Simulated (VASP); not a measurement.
# W3C2Br2 in VASP: electric field gradients with PBE

Aim: the electric field gradients of W3C2Br2 with PBE.

All numbers are computed with VASP 6.6.1; they aren't measurements. Logs are shortened: lines on timing, memory, paths and dates and some standing lists are left out, and cuts for length are marked.

## Step 1: The cell of the first run

The cell holds a slab with vacuum, 7 atoms: a = 3.187 Å, b = 3.187 Å, c = 23.500 Å, α = 90.00°, β = 90.00°, γ = 120.00°.

## Step 2: Electric field gradients, PBE, collinear spin

INCAR reads:

```
ALGO     = Normal         # electronic algorithm
EDIFF    = 1E-8           # SCF threshold, eV
ENCUT    = 520            # plane-wave cutoff, eV
GGA      = PE             # functional
ISIF     = 2              # what is computed and relaxed
ISMEAR   = -1             # smearing method
ISPIN    = 2              # spin polarisation
LASPH    = T              # aspherical terms in the spheres
LCHARG   = F              # write CHGCAR
LEFG     = T            
LMAXMIX  = 4              # l up to which the mixer works
LORBIT   = 11             # projections on sites
LREAL    = F              # projectors in reciprocal space
LWAVE    = F              # write WAVECAR
MAGMOM   = 0 0 -0.6 -0.6 -0.6 0 0 # initial moments
NBANDS   = 45             # bands
NELM     = 150            # most SCF steps
PREC     = Accurate       # precision mode
SIGMA    = 0.05           # smearing width, eV
```

KPOINTS reads:

```
k-points
0
Gamma
  12 12 1
```

POSCAR reads:

```
W3C2Br2
1.0
    3.1869882674      0.0000000000      0.0000000000
   -1.5934941337      2.7600128012      0.0000000000
    0.0000000000      0.0000000000     23.5000000000
Br W C
2 3 2
Direct
    0.6666666667      0.3333333333      0.6873078268
    0.6666666667      0.3333333333      0.3126921732
    0.3333333333      0.6666666667      0.5994313591
    0.6666666667      0.3333333333      0.5000000000
    0.0000000000      0.0000000000      0.4005686409
    0.0000000000      0.0000000000      0.5535890484
    0.3333333333      0.6666666667      0.4464109516
```

Potentials or basis: VASP PAW PBE potentials, release 64 (Br, W_sv, C).

The run is started by

```
$ cat potpaw_PBE.64/Br/POTCAR potpaw_PBE.64/W_sv/POTCAR potpaw_PBE.64/C/POTCAR > POTCAR
$ mpirun -np 1 vasp_std > vasp.out
```

OUTCAR:

```text
EDIFF = 1E-8
   ENCUT = 520
   GGA = PE
   ISIF = 2
   ISMEAR = -1
   ISPIN = 2
   LASPH = T
   LORBIT = 11
   LREAL = F
   NELM = 150
   PREC = Accurate

 ion  position               nearest neighbor table
   1  0.667  0.333  0.687-   3 2.77   3 2.77   3 2.77
   2  0.667  0.333  0.313-   5 2.77   5 2.77   5 2.77
   3  0.333  0.667  0.599-   6 2.13   6 2.13   6 2.13   1 2.77   1 2.77   1 2.77   4 2.97   4 2.97
                             4 2.97
   4  0.667  0.333  0.500-   7 2.23   6 2.23   7 2.23   6 2.23   6 2.23   7 2.23   3 2.97   5 2.97
                             3 2.97   5 2.97   5 2.97   3 2.97
   5  0.000  0.000  0.401-   7 2.13   7 2.13   7 2.13   2 2.77   2 2.77   2 2.77   4 2.97   4 2.97
                             4 2.97
   6  0.000  0.000  0.554-   3 2.13   3 2.13   3 2.13   4 2.23   4 2.23   4 2.23
   7  0.333  0.667  0.446-   5 2.13   5 2.13   5 2.13   4 2.23   4 2.23   4 2.23

  LATTYP: Found a hexagonal cell.
 ALAT       =     3.1869882674
 C/A-ratio  =     7.3737328249

  Lattice vectors:

 A1 = (   3.1869882674,   0.0000000000,   0.0000000000)
 A2 = (  -1.5934941337,   2.7600128012,   0.0000000000)
 A3 = (   0.0000000000,   0.0000000000,  23.5000000000)

Analysis of symmetry for initial positions (statically):
=====================================================================
 Subroutine PRICEL returns:
 Original cell was already a primitive cell.

 Routine SETGRP: Setting up the symmetry group for a
 hexagonal supercell.

 Subroutine GETGRP returns: Found 12 space group operations
 (whereof  6 operations were pure point group operations)
 out of a pool of 24 trial point group operations.

The static configuration has the point symmetry C_3v.
 The point group associated with its full space group is D_3d.

Analysis of symmetry for dynamics (positions and initial velocities):
=====================================================================
 Subroutine PRICEL returns:
 Original cell was already a primitive cell.

 Routine SETGRP: Setting up the symmetry group for a
 hexagonal supercell.

 Subroutine GETGRP returns: Found 12 space group operations
 (whereof  6 operations were pure point group operations)
 out of a pool of 24 trial point group operations.
[... 1982 lines left out ...]
  energy-cutoff  :      520.00
  volume of cell :      206.71
      direct lattice vectors                 reciprocal lattice vectors
     3.186988267  0.000000000  0.000000000     0.313775865  0.181158580  0.000000000
    -1.593494134  2.760012801  0.000000000     0.000000000  0.362317160  0.000000000
     0.000000000  0.000000000 23.500000000     0.000000000  0.000000000  0.042553191

 POSITION                                       TOTAL-FORCE (eV/Angst)
 -----------------------------------------------------------------------------------
      1.59349      0.92000     16.15173         0.000000     -0.000000      0.020766
      1.59349      0.92000      7.34827        -0.000000      0.000000     -0.020766
     -0.00000      1.84001     14.08664        -0.000000      0.000000      0.033644
      1.59349      0.92000     11.75000        -0.000000      0.000000      0.000000
      0.00000      0.00000      9.41336         0.000000      0.000000     -0.033644
      0.00000      0.00000     13.00934         0.000000      0.000000     -0.001360
     -0.00000      1.84001     10.49066         0.000000     -0.000000      0.001360
 -----------------------------------------------------------------------------------
    total drift:                               -0.000000      0.000000     -0.000000

  FREE ENERGIE OF THE ION-ELECTRON SYSTEM (eV)
  ---------------------------------------------------
  free  energy   TOTEN  =       -59.1437851899 eV

  energy  without entropy=      -59.1086277829  energy(sigma->0) =      -59.12620649

 Electric field gradients (V/A^2)
---------------------------------------------------------------------
 ion       V_xx      V_yy      V_zz      V_xy      V_xz      V_yz
---------------------------------------------------------------------
   1    -118.143  -118.144   236.287    -0.001     0.000    -0.000
   2    -118.143  -118.144   236.287    -0.001     0.000    -0.000
   3     -23.491   -23.491    46.981     0.000     0.000    -0.000
   4      13.666    13.666   -27.333     0.000     0.000    -0.000
   5     -23.491   -23.491    46.981     0.000     0.000    -0.000
   6      -1.106    -1.107     2.213    -0.001     0.000    -0.000
   7      -1.106    -1.107     2.213    -0.001     0.000    -0.000
---------------------------------------------------------------------

 Electric field gradients after diagonalization (V/A^2)
 (convention: |V_zz| > |V_xx| > |V_yy|)
----------------------------------------------------------------------
 ion       V_xx      V_yy      V_zz     asymmetry (V_yy - V_xx)/ V_zz
----------------------------------------------------------------------
   1    -118.144  -118.143   236.287       0.000
   2    -118.144  -118.143   236.287       0.000
   3     -23.491   -23.490    46.981       0.000
   4      13.667    13.666   -27.333       0.000
   5     -23.491   -23.490    46.981       0.000
   6      -1.107    -1.106     2.213       0.001
   7      -1.107    -1.106     2.213       0.001
----------------------------------------------------------------------

           NMR quadrupolar parameters

 Cq : quadrupolar parameter    Cq=e*Q*V_zz/h
 eta: asymmetry parameters     (V_yy - V_xx)/ V_zz
 Q  : nuclear electric quadrupole moment in mb (millibarn)
----------------------------------------------------------------------
 ion       Cq(MHz)       eta       Q (mb)
----------------------------------------------------------------------
   1       0.571       0.000       1.000
   2       0.571       0.000       1.000
   3       0.114       0.000       1.000
   4      -0.066       0.000       1.000
   5       0.114       0.000       1.000
   6       0.005       0.001       1.000
   7       0.005       0.001       1.000
----------------------------------------------------------------------

 total charge

# of ion       s       p       d       tot
------------------------------------------
    1        1.630   3.216   0.049   4.895
    2        1.630   3.216   0.049   4.895
    3        2.291   6.264   3.457  12.012
    4        2.289   6.333   3.345  11.968
    5        2.291   6.264   3.457  12.012
    6        0.851   1.575   0.000   2.426
    7        0.851   1.575   0.000   2.426
--------------------------------------------------
tot         11.834  28.443  10.356  50.633

 magnetization (x)

# of ion       s       p       d       tot
------------------------------------------
    1       -0.000   0.000   0.000   0.000
    2       -0.000   0.000   0.000   0.000
    3        0.000  -0.000   0.000   0.000
    4       -0.000  -0.000  -0.000  -0.000
    5        0.000  -0.000   0.000   0.000
    6        0.000   0.000   0.000   0.000
    7        0.000   0.000   0.000   0.000
--------------------------------------------------
tot         -0.000   0.000   0.000   0.000
```

OSZICAR:

```text
N       E                     dE             d eps       ncg     rms          rms(c)
DAV:   1     0.683325581194E+03    0.68333E+03   -0.35511E+04  3892   0.132E+03
DAV:   2    -0.211308213248E+02   -0.70446E+03   -0.67880E+03  4006   0.395E+02
DAV:   3    -0.656769368445E+02   -0.44546E+02   -0.42882E+02  4251   0.954E+01
[... 24 lines left out ...]
DAV:  28    -0.591437846130E+02   -0.15980E-05   -0.11700E-07  3498   0.708E-04    0.368E-04
DAV:  29    -0.591437849359E+02   -0.32293E-06   -0.21578E-08  3108   0.357E-04    0.202E-04
DAV:  30    -0.591437851295E+02   -0.19365E-06   -0.11171E-08  3029   0.304E-04    0.743E-05
DAV:  31    -0.591437851805E+02   -0.50995E-07   -0.26993E-09  2880   0.145E-04    0.602E-05
DAV:  32    -0.591437851899E+02   -0.94142E-08   -0.14546E-09  2695   0.863E-05
   1 F= -.59143785E+02 E0= -.59126206E+02  d E =-.351574E-01  mag=     0.0000
```

Wall time 11 min (1 thread of Intel Xeon Platinum 8259CL at 2.50GHz (Skylake/Cascade Lake), shared host); peak memory 0.54 GiB.

Results:

```
Free energy                                           : -59.1438 eV
Largest force                                         : 0.034 eV/Å
Band gap on the k mesh                                : zero (filled and empty bands overlap)
Net moment                                            : 0.00 μB per cell
Largest electric field gradient by atom               : Br +236.3; W +47.0, -27.3 (each value once); C +2.2 V/Å²
Valence electrons inside the program's atomic spheres : Br 4.89; W 12.01, 11.97 (each value once); C 2.43
```

Forces on the atoms (eV/Å):
```
Br   0.000  0.000  0.021
Br   0.000  0.000 -0.021
W    0.000  0.000  0.034
W    0.000  0.000  0.000
W    0.000  0.000 -0.034
C    0.000  0.000 -0.001
C    0.000  0.000  0.001
```

Electric field gradients, principal values (V/Å²):
```tsv
atom	least	middle	greatest (by size)
1 Br	-118.143	-118.144	236.287
2 Br	-118.143	-118.144	236.287
3 W	-23.490	-23.491	46.981
4 W	13.666	13.667	-27.333
5 W	-23.490	-23.491	46.981
6 C	-1.106	-1.107	2.213
7 C	-1.106	-1.107	2.213
```

Caveat: there is no dipole correction, which matters where the two faces differ; without QUAD_EFG the Cq values of the log hold for a quadrupole moment of 1 mb, not for the nuclei; spin-orbit coupling is left out, which moves the levels of the heavy elements.
